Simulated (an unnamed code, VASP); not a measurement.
**Cross-check of Al13As13H30 (AlAs wire along [111], 26 atoms a period, H-terminated) between VASP and the unnamed code**

One calculation is typed for both programs; each brings its own data sets. How far apart do they land? Of the first pair: The structure shown is the start of the unnamed-code relaxation below; VASP solves that cell, so the two are compared at the walk's first step.

Main program and level: unnamed code; plane waves, with VASP 6.6.1 beside it; PBE.

## (1) The structure

The cell holds 56 atoms: 13 Al, 13 As and 30 H. Its edges and angles: a = 17.467 Å, b = 16.759 Å, c = 9.925 Å, α = 90.0°, β = 90.0°, γ = 90.0°. Vacuum lies along a and b. The structure's axis is c.

## (2) the unnamed code: relaxation, PBE

The unnamed code runs on its PAW soft_1 files.

The two programs are compared at the cell with which this relaxation starts, whose forces are those of its first step.

The input, input.yaml:

```yaml
crystal:
  lattice:
    - [17.467, 0.0, 0.0]
    - [0.0, 16.759, 0.0]
    - [0.0, 0.0, 9.9246511274]
  atoms:
    - { symbol: Al, position: [0.268042574, 0.50057308, 0.0] }
    - { symbol: Al, position: [0.384024764, 0.709946793, 0.0] }
    - { symbol: Al, position: [0.500006955, 0.50057308, 0.0] }
    - { symbol: Al, position: [0.615989146, 0.709946793, 0.0] }
    - { symbol: As, position: [0.268042574, 0.50057308, 0.25] }
    - { symbol: As, position: [0.384024764, 0.291199367, 0.25] }
    - { symbol: As, position: [0.384024764, 0.709946793, 0.25] }
    - { symbol: As, position: [0.500006955, 0.50057308, 0.25] }
    - { symbol: As, position: [0.615989146, 0.291199367, 0.25] }
    - { symbol: As, position: [0.615989146, 0.709946793, 0.25] }
    - { symbol: As, position: [0.731971337, 0.50057308, 0.25] }
    - { symbol: H, position: [0.195587676, 0.456973999, 0.302058925] }
    - { symbol: H, position: [0.268042574, 0.587771243, 0.302058925] }
    - { symbol: H, position: [0.311569867, 0.247600286, 0.302058925] }
    - { symbol: H, position: [0.311569867, 0.666347712, 0.302058925] }
    - { symbol: H, position: [0.384024764, 0.797144956, 0.302058925] }
    - { symbol: H, position: [0.456479662, 0.247600286, 0.302058925] }
    - { symbol: H, position: [0.543534248, 0.247600286, 0.302058925] }
    - { symbol: H, position: [0.615989146, 0.797144956, 0.302058925] }
    - { symbol: H, position: [0.688444044, 0.247600286, 0.302058925] }
    - { symbol: H, position: [0.688444044, 0.666347712, 0.302058925] }
    - { symbol: H, position: [0.731971337, 0.587771243, 0.302058925] }
    - { symbol: H, position: [0.804426235, 0.456973999, 0.302058925] }
    - { symbol: Al, position: [0.384024764, 0.430781843, 0.333333333] }
    - { symbol: Al, position: [0.500006955, 0.640155556, 0.333333333] }
    - { symbol: Al, position: [0.615989146, 0.430781843, 0.333333333] }
    - { symbol: As, position: [0.384024764, 0.430781843, 0.583333333] }
    - { symbol: As, position: [0.500006955, 0.640155556, 0.583333333] }
    - { symbol: As, position: [0.615989146, 0.430781843, 0.583333333] }
    - { symbol: H, position: [0.310634965, 0.614525968, 0.613936014] }
    - { symbol: H, position: [0.500006955, 0.272667304, 0.613936014] }
    - { symbol: H, position: [0.689378946, 0.614525968, 0.613936014] }
    - { symbol: H, position: [0.311569867, 0.387182761, 0.635392258] }
    - { symbol: H, position: [0.500006955, 0.727353719, 0.635392258] }
    - { symbol: H, position: [0.688444044, 0.387182761, 0.635392258] }
    - { symbol: Al, position: [0.384024764, 0.570364318, 0.666666667] }
    - { symbol: Al, position: [0.500006955, 0.360990605, 0.666666667] }
    - { symbol: Al, position: [0.615989146, 0.570364318, 0.666666667] }
    - { symbol: As, position: [0.384024764, 0.570364318, 0.916666667] }
    - { symbol: As, position: [0.500006955, 0.360990605, 0.916666667] }
    - { symbol: As, position: [0.615989146, 0.570364318, 0.916666667] }
    - { symbol: H, position: [0.194652774, 0.544734731, 0.947269347] }
    - { symbol: H, position: [0.268042574, 0.41224978, 0.947269347] }
    - { symbol: H, position: [0.310634965, 0.335361018, 0.947269347] }
    - { symbol: H, position: [0.310634965, 0.754108444, 0.947269347] }
    - { symbol: H, position: [0.384024764, 0.202876067, 0.947269347] }
    - { symbol: H, position: [0.457414564, 0.754108444, 0.947269347] }
    - { symbol: H, position: [0.542599346, 0.754108444, 0.947269347] }
    - { symbol: H, position: [0.615989146, 0.202876067, 0.947269347] }
    - { symbol: H, position: [0.689378946, 0.335361018, 0.947269347] }
    - { symbol: H, position: [0.689378946, 0.754108444, 0.947269347] }
    - { symbol: H, position: [0.731971337, 0.41224978, 0.947269347] }
    - { symbol: H, position: [0.805361137, 0.544734731, 0.947269347] }
    - { symbol: Al, position: [0.384024764, 0.291199367, 0.0] }
    - { symbol: Al, position: [0.615989146, 0.291199367, 0.0] }
    - { symbol: Al, position: [0.731971337, 0.50057308, 0.0] }
kpoints:
  mp_grid: { grid: [1, 1, 9] }
scf:
  occupations: { method: fermi_dirac, width: 0.05 }
hamiltonian:
  xc: pbe
  pseudopotentials: { kind: paw, paw: { folder: soft_1 } }
relax:
  cell: { fix: [a, b, alpha, beta, gamma] }
  max_steps: 45
  f_tol: 0.03
```

Started as:

```console
dft run input.yaml --threads 4 --pin off --max-ram 16384MiB --backend cpu --events-out ev --progress --plain --runs-dir out
```

Numbers of over 12 decimals in the logs are rounded to 6 here.

Output:

```text
Engine: dft, aarch64-unknown-linux-gnu
Pseudopotentials: kind: paw
Pseudopotential: Al, paw, valence charge 3, recommended cutoff 420 eV (normal), soft_1/Al.paw
Pseudopotential: As, paw, valence charge 15, recommended cutoff 420 eV (normal), soft_1/As.paw
Pseudopotential: H, paw, valence charge 1, recommended cutoff 420 eV (normal), soft_1/H.paw
Functional definition: PBE
  parameter kappa = 0.804
  parameter beta = 0.066725
  exchange = pbe_x(kappa = kappa, mu = beta*pi^2/3)
  correlation = pbe_c(beta = beta)
Crystal: 56 atoms, lattice volume = 2905.238 Å³
Basis set: ecut = 420 eV, 56867 PW (Γ), exchange–correlation on 240×240×144 points (8 copies of the dense FFT grid, shifted against one another)
Bands: 188, of which v1, the nominal top of the filled ones, is band 132 counted from 1 (131 counted from 0)
Symmetry: 2 space group operations
Space group: Pm (ITA 6), of the structure as read, at distance tolerance 1.4e-4 Å
k-points: 5 of 9 (time reversal used)
Non-local potential: Al, projectors of the file, l = 0: 2, l = 1: 2, l = 2: 1
Non-local potential: As, projectors of the file, l = 0: 2, l = 1: 2, l = 2: 3, l = 3: 1
Non-local potential: H, projectors of the file, l = 0: 2, l = 1: 1
PAW form: soft (Blöchl's): semilocal exchange-correlation on the pseudo side does not see the compensation charge
PAW one-centre angular grid: Al, 110 points (default); XC on 64 Gauss nodes
PAW one-centre angular grid: As, 590 points (default); XC on 64 Gauss nodes
PAW one-centre angular grid: H, 110 points (default); XC on 64 Gauss nodes
Initial density: superposition of atomic densities (neutral atoms: chi_scale 0, normalization atom)
Initial wavefunctions: pseudopotential atomic-orbital guess
Functional: x = pbe(κ = 0.804, μ = 0.219515), c = pbe(β = 0.066725)
SCF iter   1: F=—  HF=-70604.282386 eV  |F-HF|=—  |Δ(HF+E_count)|=         —  Δρ=3.49e-2  dr2=4.11e1  ethr=3.10e-3  ⟨swp⟩=7.0  Hψ=4369  notcnv=0  defer=58
preconditioner: auto → Resta (q_TF=auto, 1.829 Å⁻¹)  ε∞=1.7  [insulator: Δε(μ)=3.126 eV  Ē_g=9.708 eV  σ=0.050 eV  W_gap=1.00  n_scr=294 (ndim 8)  ℏωp=8.0 eV  f_vac=0.610  D(μ)=0.00/eV (n_scr^D=0)  ε∞_Penn≈1.7  vacuum switching on, ρ_ref=6.8e-3 e/Å³]
SCF iter   2: F=—  HF=-70592.138395 eV  |F-HF|=—  |Δ(HF+E_count)|=    1.21e1  Δρ=1.41e-2  dr2=6.62e0  ethr=3.10e-3  ⟨swp⟩=3.0  Hψ=1404  notcnv=0  defer=250
SCF iter   3: F=—  HF=-70590.366183 eV  |F-HF|=—  |Δ(HF+E_count)|=    1.77e0  Δρ=3.41e-3  dr2=8.78e-1  ethr=2.51e-3  ⟨swp⟩=3.0  Hψ=1343  notcnv=0  defer=236
SCF iter   4: F=—  HF=-70590.214040 eV  |F-HF|=—  |Δ(HF+E_count)|=   1.52e-1  Δρ=1.27e-3  dr2=6.39e-2  ethr=3.33e-4  ⟨swp⟩=4.0  Hψ=1108  notcnv=0  defer=236
SCF iter   5: F=—  HF=-70590.219456 eV  |F-HF|=—  |Δ(HF+E_count)|=   5.42e-3  Δρ=4.13e-4  dr2=8.39e-3  ethr=2.42e-5  ⟨swp⟩=3.8  Hψ=1680  notcnv=0  defer=228
SCF iter   6: F=—  HF=-70590.219603 eV  |F-HF|=—  |Δ(HF+E_count)|=   1.47e-4  Δρ=1.56e-4  dr2=8.44e-4  ethr=3.18e-6  ⟨swp⟩=2.0  Hψ=1222  notcnv=0  defer=228
SCF iter   7: F=—  HF=-70590.220120 eV  |F-HF|=—  |Δ(HF+E_count)|=   5.17e-4  Δρ=5.00e-5  dr2=1.46e-4  ethr=3.20e-7  ⟨swp⟩=2.0  Hψ=1222  notcnv=0  defer=228
SCF iter   8: F=—  HF=-70590.220159 eV  |F-HF|=—  |Δ(HF+E_count)|=   3.96e-5  Δρ=1.62e-5  dr2=1.15e-5  ethr=5.53e-8  ⟨swp⟩=2.0  Hψ=1017  notcnv=0  defer=228
SCF iter   9: F=—  HF=-70590.220244 eV  |F-HF|=—  |Δ(HF+E_count)|=   8.49e-5  Δρ=5.56e-6  dr2=1.28e-6  ethr=4.37e-9  ⟨swp⟩=2.0  Hψ=1312  notcnv=0  defer=228
SCF iter  10: F=—  HF=-70590.220246 eV  |F-HF|=—  |Δ(HF+E_count)|=   1.99e-6  Δρ=2.25e-6  dr2=4.14e-7  ethr=4.84e-10  ⟨swp⟩=2.0  Hψ=1187  notcnv=0  defer=228
SCF iter  11: F=-70590.220246 eV  HF=-70590.220246 eV  |F-HF|=1.14e-8  |Δ(HF+E_count)|=   7.79e-8  Δρ=8.66e-7  dr2=4.12e-8  ethr=3.79e-11  ⟨swp⟩=3.0  Hψ=2941  notcnv=0
SCF 1 converged in 11 iterations: F = -70590.220246 eV  dr2 = 4.12e-8
  greatest PAW one-centre occupation: 0.999 electrons in one spin orbital (limit 2), on the As atom at site 9 (counted from 0), in its partial waves of l = 2
relax step   1: F+E_penalty+E_count = -70590.22024643 eV  Δ(F+E_penalty+E_count) = +0.000e0 eV  max|allowed force component| = 1.075e0 eV/Å  Δτ_max = 0.0000 Å  P = +0.383 GPa  Ω = 2905.238 Å³  fix = [a, b, alpha, beta, gamma]  reactions: a +0.425, b +0.427 GPa; alpha -0.001 GPa/rad  (11 SCF iters, dr2 threshold 1.00e-7 eV, accepted)
Crystal: 56 atoms, lattice volume = 2915.683 Å³
Basis set: ecut = 420 eV, 57015 PW (Γ), exchange–correlation on 240×240×144 points (8 copies of the dense FFT grid, shifted against one another)
Initial density: handed on by an earlier stage of this run
Initial wavefunctions: those handed on with the density
iter 1 solved again at ethr=6.48e-4 eV; its pass at ethr=3.10e-3 eV (dr2=1.71e0 eV) is discarded
[...]
Internal energy: -70594.559375 eV  (E = F + TS)
E sigma→0 (E₀):  -70594.559375 eV
Fermi energy:    -1.854028 eV
--- Per-component energies (eV) ---
  E_band       = -5876.097945
  E_kinetic    = 1937.191484
  E_local      = -101977.604002  (includes V_loc(G=0)·N_el)
  E_nonlocal   = -4957.605004
  E_hartree    = 51156.367964
  E_xc         = -1654.235682
  E_vxc        = -1656.859643  (∫ρ·V_xc dr)
  E_paw        = -32299.434496  (= ΣΔE_a)
  E_vpaw       = -1533.930705  (= ΣTr[D̂ρ^β])
  E_aug_tail   = -0.028272  (compensation charges beyond the density's cutoff)
  E_ewald      = 17200.788634
  E_smearing   = -0.000000  (= −TS)
  E_closure    = 0.000000  (closes the sum)
  Σ components = -70594.559375   (vs F -70594.559375, Δ=0.00e0)
--- Forces (eV/Å), atoms counted from 1 ---
  atom   1  Al    -0.00472424     0.00356568    -0.01276787
  atom   2  Al    -0.00582985     0.00242451    -0.01283996
  atom   3  Al    -0.00000000    -0.00014059     0.00781321
  atom   4  Al     0.00582985     0.00242451    -0.01283996
  atom   5  As    -0.00600722    -0.00834872     0.02584557
  atom   6  As    -0.01025243    -0.00071066     0.02750796
  atom   7  As     0.00421117     0.00991269     0.02667043
  atom   8  As     0.00000000     0.00001412    -0.00069146
  atom   9  As     0.01025243    -0.00071066     0.02750796
  atom  10  As    -0.00421117     0.00991269     0.02667043
  atom  11  As     0.00600722    -0.00834872     0.02584557
  atom  12  H      0.01117468     0.00945120    -0.00812173
  atom  13  H     -0.00823764    -0.00303597    -0.00779736
  atom  14  H      0.01369064     0.00523467    -0.00854276
  atom  15  H     -0.00083296     0.00896259    -0.00813874
  atom  16  H     -0.00247262    -0.01494247    -0.00856157
  atom  17  H     -0.00722521    -0.00516731    -0.00834909
  atom  18  H      0.00722521    -0.00516731    -0.00834909
  atom  19  H      0.00247262    -0.01494247    -0.00856157
  atom  20  H     -0.01369064     0.00523467    -0.00854276
  atom  21  H      0.00083296     0.00896259    -0.00813874
  atom  22  H      0.00823764    -0.00303597    -0.00779736
  atom  23  H     -0.01117468     0.00945120    -0.00812173
  atom  24  Al     0.01085111     0.00685500    -0.02154299
[...]
atom  49  H      0.00477514     0.00144543     0.00183370
  atom  50  H     -0.00569419    -0.00373167     0.00924090
  atom  51  H     -0.00333000     0.00359594     0.00201002
  atom  52  H      0.00042134     0.00583745     0.00888633
  atom  53  H      0.00176714    -0.00458809     0.00199489
  atom  54  Al     0.00069472    -0.00734401    -0.01307542
  atom  55  Al    -0.00069472    -0.00734401    -0.01307542
  atom  56  Al     0.00472424     0.00356568    -0.01276787
  max |Σ_I F_I| component: 1.68e-5 eV/Å
--- Stress (GPa, compression-positive) ---
       -0.000937      -0.000000       0.000000
       -0.000000      -0.001876       0.000650
        0.000000       0.000649      -0.009217
  P = ⅓ Tr σ = -0.0040 GPa (-0.040 kbar)
--- Relaxed structure (8 steps of the walk, 7 accepted, 1 SCFs on fresh bases) ---
  F+E_penalty+E_count = -70594.55937465 eV   max|allowed force component| = 2.751e-2 eV/Å   (the final SCF, on the basis selected at the relaxed cell)
  cell:  # Å, volume = 2889.1390 Å³
    - [17.467, 0, 0]
    - [0, 16.759, 0]
    - [0, 0, 9.869656]
  atoms:
    - { symbol: Al, position: [0.251279, 0.516545, -0.018811] }
    - { symbol: Al, position: [0.362283, 0.717030, -0.019013] }
    - { symbol: Al, position: [0.5, 0.500547, -0.00564384] }
    - { symbol: Al, position: [0.637717, 0.717030, -0.019013] }
    - { symbol: As, position: [0.268505, 0.492518, 0.237694] }
    - { symbol: As, position: [0.377253, 0.295976, 0.237306] }
    - { symbol: As, position: [0.391145, 0.713777, 0.237390] }
    - { symbol: As, position: [0.5, 0.500677, 0.250122] }
    - { symbol: As, position: [0.622747, 0.295976, 0.237306] }
    - { symbol: As, position: [0.608855, 0.713777, 0.237390] }
    - { symbol: As, position: [0.731495, 0.492518, 0.237694] }
    - { symbol: H, position: [0.203516, 0.443582, 0.297917] }
    - { symbol: H, position: [0.254372, 0.566942, 0.321741] }
    - { symbol: H, position: [0.304159, 0.261661, 0.297578] }
    - { symbol: H, position: [0.322220, 0.689424, 0.321490] }
    - { symbol: H, position: [0.399335, 0.796968, 0.297321] }
    - { symbol: H, position: [0.432091, 0.245997, 0.321237] }
    - { symbol: H, position: [0.567909, 0.245997, 0.321237] }
    - { symbol: H, position: [0.600665, 0.796968, 0.297321] }
    - { symbol: H, position: [0.695841, 0.261661, 0.297578] }
    - { symbol: H, position: [0.677780, 0.689424, 0.321490] }
    - { symbol: H, position: [0.745628, 0.566942, 0.321741] }
    - { symbol: H, position: [0.796484, 0.443582, 0.297917] }
    - { symbol: Al, position: [0.385165, 0.431639, 0.341276] }
    - { symbol: Al, position: [0.5, 0.638933, 0.341217] }
    - { symbol: Al, position: [0.614835, 0.431639, 0.341276] }
    - { symbol: As, position: [0.390939, 0.434912, 0.590272] }
    - { symbol: As, position: [0.5, 0.631864, 0.590249] }
    - { symbol: As, position: [0.609061, 0.434912, 0.590272] }
    - { symbol: H, position: [0.304763, 0.617940, 0.609940] }
    - { symbol: H, position: [0.5, 0.265545, 0.609954] }
    - { symbol: H, position: [0.695237, 0.617940, 0.609940] }
    - { symbol: H, position: [0.318783, 0.391505, 0.635019] }
    - { symbol: H, position: [0.5, 0.718648, 0.635254] }
    - { symbol: H, position: [0.681217, 0.391505, 0.635019] }
    - { symbol: Al, position: [0.376733, 0.574755, 0.677952] }
    - { symbol: Al, position: [0.5, 0.352151, 0.677851] }
    - { symbol: Al, position: [0.623267, 0.574755, 0.677952] }
    - { symbol: As, position: [0.380894, 0.572144, 0.926934] }
    - { symbol: As, position: [0.5, 0.357169, 0.926866] }
    - { symbol: As, position: [0.619106, 0.572144, 0.926934] }
    - { symbol: H, position: [0.189173, 0.585908, 0.971327] }
    - { symbol: H, position: [0.237206, 0.428643, 0.925015] }
    - { symbol: H, position: [0.309057, 0.298682, 0.923624] }
    - { symbol: H, position: [0.273514, 0.738163, 0.971570] }
    - { symbol: H, position: [0.415780, 0.177162, 0.972303] }
    - { symbol: H, position: [0.428149, 0.773486, 0.923907] }
    - { symbol: H, position: [0.571851, 0.773486, 0.923907] }
    - { symbol: H, position: [0.584220, 0.177162, 0.972303] }
    - { symbol: H, position: [0.690943, 0.298682, 0.923624] }
    - { symbol: H, position: [0.726486, 0.738163, 0.971570] }
    - { symbol: H, position: [0.762794, 0.428643, 0.925015] }
    - { symbol: H, position: [0.810827, 0.585908, 0.971327] }
    - { symbol: Al, position: [0.389017, 0.267921, -0.018959] }
    - { symbol: Al, position: [0.610983, 0.267921, -0.018959] }
    - { symbol: Al, position: [0.748721, 0.516545, -0.018811] }
```

Elapsed: 14 min, on 4 threads of Arm Neoverse V1, shared host; peak memory 8.9 GiB.

(Part 1 of 2 ends here.)

[Lines on the potential files, build, host, timing and source positions are cut from VASP's logs without a mark.]

[Logs are printed without paths, hosts, clocks, repeated set-up lines and the standing remarks that a program may print on its own settings, such as how far it seeks lower states.]

[Hosts, paths, dates, database ids (printed as entryN), source tags and the programs' standing remarks are cut or masked in the printed files.]

[VASP runs that did not converge can be left out without a line of their own.]
